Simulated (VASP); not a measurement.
# Nb4HCS8O in VASP: notebook, part 3 of 3

VASP 6.6.1. The steps go on from the part before.

**6. Single point, PBE+D3(BJ)**

Input file INCAR:

```
PREC = Accurate
ENCUT = 520
EDIFF = 1E-7
ISMEAR = -1
SIGMA = 0.05
LREAL = Auto
LASPH = True
NELM = 100
ALGO = Fast
ISIF = 2
LWAVE = False
LCHARG = True
GGA = PE
IVDW = 12
LELF = True
LVHAR = True
NBANDS = 68
```

Input file KPOINTS:

```
Automatic mesh
0
Gamma
  3 3 1
```

Input file POSCAR:

```
Nb4HCS8O
1.0
    6.7000000000      0.0000000000      0.0000000000
   -3.3500000000      5.8023700000      0.0000000000
    0.0000000000      0.0000000000     15.1500000000
Nb S C H O
4 8 1 1 1
Direct
    0.0181787164     -0.0088067462      0.1634323432
    0.0616770549      0.4987272442      0.1651617162
    0.5490367860     -0.0169413533      0.1599669967
    0.5382770864      0.5022258146      0.1560990099
    0.4054628247      0.1788062464      0.2506402640
    0.3737148778      0.1851312481      0.0633399340
    0.3809025057      0.6503721755      0.2660726073
    0.3819222063      0.6679339649      0.0507260726
    0.8825874727      0.1619510648      0.2599339934
    0.8689097774      0.1657598533      0.0574653465
    0.8887086248      0.6849097869      0.2657425743
    0.8879081663      0.6780849894      0.0580528053
    0.3907175748      0.1939724630      0.3789966997
    0.5183308666      0.3605423301      0.4070759076
    0.2660364857      0.0412072998      0.4226336634
```

Potentials or basis: VASP PAW PBE potentials, release 64 (Nb_sv, S, C, H, O).

Launch:

```sh
cat potpaw_PBE.64/Nb_sv/POTCAR potpaw_PBE.64/S/POTCAR potpaw_PBE.64/C/POTCAR potpaw_PBE.64/H/POTCAR potpaw_PBE.64/O/POTCAR > POTCAR
mpirun -np 1 vasp_std > vasp.out
```

OUTCAR:

```text
PREC = Accurate
   ENCUT = 520
   EDIFF = 1E-7
   ISMEAR = -1
   LREAL = Auto
   LASPH = True
   NELM = 100
   ISIF = 2
   GGA = PE
   IVDW = 12
 IVDW          = 12

 ion  position               nearest neighbor table
   1  0.018  0.991  0.163-   9 2.30  11 2.36  12 2.42  10 2.47   6 2.56   5 2.61
   2  0.062  0.499  0.165-   7 2.40   9 2.43  10 2.53   8 2.54  11 2.58  12 2.61
   3  0.549  0.983  0.160-   5 2.41  10 2.42   9 2.46   8 2.47   7 2.51   6 2.64
   4  0.538  0.502  0.156-   6 2.32   5 2.37   7 2.43   8 2.46  12 2.51  11 2.63
   5  0.405  0.179  0.251-  13 1.95   4 2.37   3 2.41   1 2.61
   6  0.374  0.185  0.063-   4 2.32   1 2.56   3 2.64
   7  0.381  0.650  0.266-   2 2.40   4 2.43   3 2.51
   8  0.382  0.668  0.051-   4 2.46   3 2.47   2 2.54
   9  0.883  0.162  0.260-   1 2.30   2 2.43   3 2.46
  10  0.869  0.166  0.057-   3 2.42   1 2.47   2 2.53
  11  0.889  0.685  0.266-   1 2.36   2 2.58   4 2.63
  12  0.888  0.678  0.058-   1 2.42   4 2.51   2 2.61
  13  0.391  0.194  0.379-  14 1.10  15 1.15   5 1.95
  14  0.518  0.361  0.407-  13 1.10
  15  0.266  0.041  0.423-  13 1.15

  LATTYP: Found a hexagonal cell.
 ALAT       =     6.7000000000
 C/A-ratio  =     2.2611940299

  Lattice vectors:

 A1 = (   6.7000000000,   0.0000000000,   0.0000000000)
 A2 = (  -3.3500000000,   5.8023700000,   0.0000000000)
 A3 = (   0.0000000000,   0.0000000000,  15.1500000000)

Analysis of symmetry for initial positions (statically):
=====================================================================
 Subroutine PRICEL returns:
 Original cell was already a primitive cell.

 Routine SETGRP: Setting up the symmetry group for a
 hexagonal supercell.

 Subroutine GETGRP returns: Found  1 space group operations
 (whereof  1 operations were pure point group operations)
 out of a pool of 24 trial point group operations.

The static configuration has the point symmetry C_1 .

Analysis of symmetry for dynamics (positions and initial velocities):
=====================================================================
 Subroutine PRICEL returns:
 Original cell was already a primitive cell.

 Routine SETGRP: Setting up the symmetry group for a
 hexagonal supercell.

 Subroutine GETGRP returns: Found  1 space group operations
 (whereof  1 operations were pure point group operations)
 out of a pool of 24 trial point group operations.

The dynamic configuration has the point symmetry C_1 .

 Subroutine INISYM returns: Found  1 space group operations
 (whereof  1 operations are pure point group operations),
 and found     1 'primitive' translations

----------------------------------------------------------------------------------------

                                     Primitive cell

  volume of cell :     588.9696

  direct lattice vectors                    reciprocal lattice vectors
     6.700000000  0.000000000  0.000000000     0.149253731  0.086171685  0.000000000
    -3.350000000  5.802370000  0.000000000     0.000000000  0.172343370  0.000000000
     0.000000000  0.000000000 15.150000000     0.000000000  0.000000000  0.066006601

  length of vectors
     6.700000000  6.699999822 15.150000000     0.172343365  0.172343370  0.066006601
[... 76 lines left out ...]
   NGXF,Y,Z  is equivalent  to a cutoff of  24.81, 24.81, 26.34 a.u.
 SYSTEM =  unknown system
   PREC   = accura    normal or accurate (medium, high low for compatibility)
   ISTART =      0    job   : 0-new  1-cont  2-samecut
   ICHARG =      2    charge: 1-file 2-atom 10-const
   ISPIN  =      1    spin polarized calculation?
   LNONCOLLINEAR =      F non collinear calculations
   LSORBIT =      F    spin-orbit coupling
   LASPH  =      T    aspherical Exc in radial PAW
   ENCUT  =  520.0 eV  38.22 Ry    6.18 a.u.  12.46 12.46 28.17*2*pi/ulx,y,z
   NELM   =    100;   NELMIN=  2; NELMDL= -5     # of ELM steps
   EDIFF  = 0.1E-06   stopping-criterion for ELM
   LREAL  =      T    real-space projection
   EDIFFG = 0.1E-05   stopping-criterion for IOM
   NSW    =      0    number of steps for IOM
   IBRION =     -1    ionic relax: 0-MD 1-quasi-New 2-CG
   NFREE  =      0    steps in history (QN), initial steepest desc. (CG)
   ISIF   =      2    stress and relaxation
   ISYM   =      2    0-nonsym 1-usesym 2-fastsym
   POTIM  = 0.5000    time-step for ionic-motion
   TEBEG  =    0.0;   TEEND  =   0.0 temperature during run
   PSTRESS=    0.0 pullay stress
   NELECT =     111.0000    total number of electrons
   NUPDOWN=      -1.0000    fix difference up-down
   EMIN   =  10.00;   EMAX   =-10.00  energy-range for DOS
   EFERMI =   0.00;   METHOD = LEGACY
   ISMEAR =    -1;   SIGMA  =   0.05  broadening in eV -4-tet -1-fermi 0-gaus
   EFERMI_NEDOS =   21; number of points for ismear=-14 and -15
   IALGO  =     68    algorithm
   IMIX   =      4    mixing-type and parameters
     AMIX     =   0.40;   BMIX     =  1.00
     AMIX_MAG =   1.60;   BMIX_MAG =  1.00
  volume/ion in A,a.u.               =      39.26       264.97
  Fermi-wavevector in a.u.,A,eV,Ry     =   0.938609  1.773714 11.986563  0.880987
  Thomas-Fermi vector in A             =   2.065838
   LORBIT       =      0    0 simple, 1 ext, 2 COOP (PROOUT), +10 PAW based schemes
   GGA     = PE    functional components
   LHFCALC =     F    Hartree Fock is set to
   AEXX    =    0.0000 exact exchange contribution
   IVDW    =    12    specifies the selected vdW correction
   LEPSILON=     F    determine dielectric tensor
   LRPA    =     F    only Hartree local field effects (RPA)
 non-spin polarized calculation
 RMM-DIIS sequential band-by-band and
  energy-cutoff  :      520.00
  volume of cell :      588.97
 maximum number of plane-waves:     15909
 NGX is ok and might be reduce to    50
   NGX = 25   NGY = 25   NGZ = 57

 number of electron     110.9999998 magnetization

 Free energy of the ion-electron system (eV)
  ---------------------------------------------------
  ext. energy  EPLUGINS =         0.00000000
  ---------------------------------------------------
  free energy    TOTEN  =      -104.33216985 eV

  energy without entropy =     -104.28575498  energy(sigma->0) =     -104.30896241

 E-fermi :  -0.3957     XC(G=0):  -5.2169

 val. band max:       -0.4593643449   @ k =   0.3333  -0.0000   0.0000
 cond. band min:      -0.3360825953   @ k =   0.0000   0.3333   0.0000
 fundamental gap:      0.1232817496
 Fermi energy:        -0.3957000190

 k-point     1 :       0.0000    0.0000    0.0000
  band No.  band energies     occupation
      1     -55.4461      2.00000
      2     -55.4210      2.00000
      3     -55.3411      2.00000
      4     -55.3130      2.00000
      5     -31.7952      2.00000
      6     -31.7394      2.00000
[... 339 lines left out ...]
     66       2.5650      0.00000
     67       2.7396      0.00000
 [bands above 67 left out]

------------------------ aborting loop because EDIFF is reached ----------------------------------------

 Edisp (eV)   -3.95248

 E8    (eV) :    -1.7018

  FORCE on cell =-STRESS in cart. coord.  units (eV):
  Direction    XX          YY          ZZ          XY          YZ          ZX
  --------------------------------------------------------------------------------------
  -------------------------------------------------------------------------------------
  Total      -1.03323     5.25687     2.21184    -0.04989    -0.22360    -3.79596
  in kB      -2.81069    14.30030     6.01688    -0.13572    -0.60827   -10.32618
  external pressure =        5.84 kB  Pullay stress =        0.00 kB

 VOLUME and BASIS-vectors are now :
 -----------------------------------------------------------------------------
  energy-cutoff  :      520.00
  volume of cell :      588.97
      direct lattice vectors                 reciprocal lattice vectors
     6.700000000  0.000000000  0.000000000     0.149253731  0.086171685  0.000000000
    -3.350000000  5.802370000  0.000000000     0.000000000  0.172343370  0.000000000
     0.000000000  0.000000000 15.150000000     0.000000000  0.000000000  0.066006601

 POSITION                                       TOTAL-FORCE (eV/Angst)
 -----------------------------------------------------------------------------------
     -3.19870      5.75127      2.47600         1.918426      0.350686     -1.566074
     -1.25750      2.89380      2.50220        -1.352474      0.846851     -1.396190
      0.38530      5.70407      2.42350         0.048517      0.061380     -0.645556
      1.92400      2.91410      2.36490         1.059190      2.840097      0.208832
      2.11760      1.03750      3.79720        -1.212832     -0.912696      1.531561
      1.88370      1.07420      0.95960         0.511471     -1.799291     -0.451961
      0.37330      3.77370      4.03100        -0.097009      0.474158      0.189443
      0.32130      3.87560      0.76850        -0.466534     -0.290136      0.739531
      5.37080      0.93970      3.93800        -1.085407      0.405852      1.581935
      5.26640      0.96180      0.87060         0.207339      0.202955      0.083746
      3.65990      3.97410      4.02600         0.167398     -1.442285     -0.028383
      3.67740      3.93450      0.87950         0.098358     -0.749073      0.329299
      1.96800      1.12550      5.74180         1.326582      2.757454     -1.986511
      2.26500      2.09200      6.16720         0.150963      0.701625     -0.463194
      1.64440      0.23910      6.40290        -1.273989     -3.447575      1.873523
 -----------------------------------------------------------------------------------
    total drift:                               -0.009967     -0.002138      0.001467

  FREE ENERGIE OF THE ION-ELECTRON SYSTEM (eV)
  ---------------------------------------------------
  free  energy   TOTEN  =      -108.2846461647 eV

  energy  without entropy=     -108.2382312981  energy(sigma->0) =     -108.26143873
```

It took 16 min on 1 thread of Intel Xeon Platinum 8488C (Sapphire Rapids), shared host; peak memory 0.73 GiB.

Results:

```
Free energy                : -108.2846 eV
Largest force              : 4.125 eV/Å
Band gap on the k mesh     : none (metal or under the smearing width)
Dispersion energy per atom : -0.263 eV
```

Forces in eV/Å, atoms in the order of the input:
```
Nb   1.918  0.351 -1.566
Nb  -1.352  0.847 -1.396
Nb   0.049  0.061 -0.646
Nb   1.059  2.840  0.209
S   -1.213 -0.913  1.532
S    0.511 -1.799 -0.452
S   -0.097  0.474  0.189
S   -0.467 -0.290  0.740
S   -1.085  0.406  1.582
S    0.207  0.203  0.084
S    0.167 -1.442 -0.028
S    0.098 -0.749  0.329
C    1.327  2.757 -1.987
H    0.151  0.702 -0.463
O   -1.274 -3.448  1.874
```

Caveat: the k mesh is coarse (spacing up to 0.36 Å⁻¹), so the values aren't converged; the standard files for N, O and F lose accuracy on very short bonds; an odd number of electrons without spin polarisation forces a metal; a magnetic or distorted state may lie lower.
